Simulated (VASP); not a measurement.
Level of theory: PBEsol GGA, VASP's PBE PAW potentials (set 64) (plane waves; VASP).

Input for VASP

### INCAR
```
! general
SYSTEM   =  InAs
PREC     =  Accurate
ENCUT    =  500
LREAL    =  F   ! projection in real space or not
LASPH    =  T   ! aspherical one-centre terms

! electronic loop
EDIFF    =  1E-6   ! SCF stop (eV)
NELM     =  100   ! most electronic steps
ALGO     =  Normal   ! blocked Davidson
LMAXMIX  =  4

! smearing
ISMEAR   =  0
SIGMA    =  0.05   ! width (eV)

! functional
GGA      =  PS   ! PBEsol

! ions
IBRION   =  2   ! conjugate gradients
NSW      =  40
ISIF     =  3
EDIFFG   =  -0.02   ! ionic stop
PSTRESS  =  300

! output
LWAVE    =  F
LCHARG   =  F
```

KPOINTS:
```
Regular mesh
0
Gamma
8 8 8
```

POSCAR:
```
InAs
1
   -0.0000000000     2.7743606870     2.7743606870
    2.7743606870     0.0000000000     2.7743606870
    2.7743606870     2.7743606870     0.0000000000
In As
1 1
Direct
  0.0000000000   1.0000000000   1.0000000000
  0.2500000000   0.2500000000   0.2500000000
```

POTCAR, in this order: In_d As (PBE.64 set). Program: vasp_std.

Unless said otherwise, spin-orbit coupling is left out, though it shifts the bands of the heavy elements here.

Problem. Estimate the energy per atom (σ→0), band gap (on the k-mesh).

Solution. 
| Item | Result |
|---|---|
| energy per atom (σ→0) | -3.748 eV/atom |
| band gap (on the k-mesh) | 0.89 eV |

### OSZICAR
```
...
DAV:   7    -0.749781743199E+01    0.66761E-01   -0.23440E-01  1044   0.682E+00    0.774E-01
DAV:   8    -0.749550497128E+01    0.23125E-02   -0.26876E-02   910   0.253E+00    0.472E-01
DAV:   9    -0.749551524755E+01   -0.10276E-04   -0.14341E-03   891   0.329E-01    0.286E-01
DAV:  10    -0.749556679887E+01   -0.51551E-04   -0.37373E-04   973   0.510E-01    0.116E-01
DAV:  11    -0.749558089710E+01   -0.14098E-04   -0.12922E-04  1079   0.262E-01    0.400E-02
DAV:  12    -0.749557683525E+01    0.40619E-05   -0.19547E-05  1012   0.765E-02    0.841E-03
DAV:  13    -0.749557679762E+01    0.37629E-07   -0.23757E-06   766   0.141E-02
   1 F= 0.50146624E+00 E0= 0.50146624E+00  d E =0.501466E+00
```

The compound is InAs in the zinc blende structure. It was relaxed first under an external pressure of 30 GPa. The structure is held by symmetry: real InAs turns into denser, metallic phases well below this pressure, so the gap is that of a hypothetical compressed zinc blende crystal.
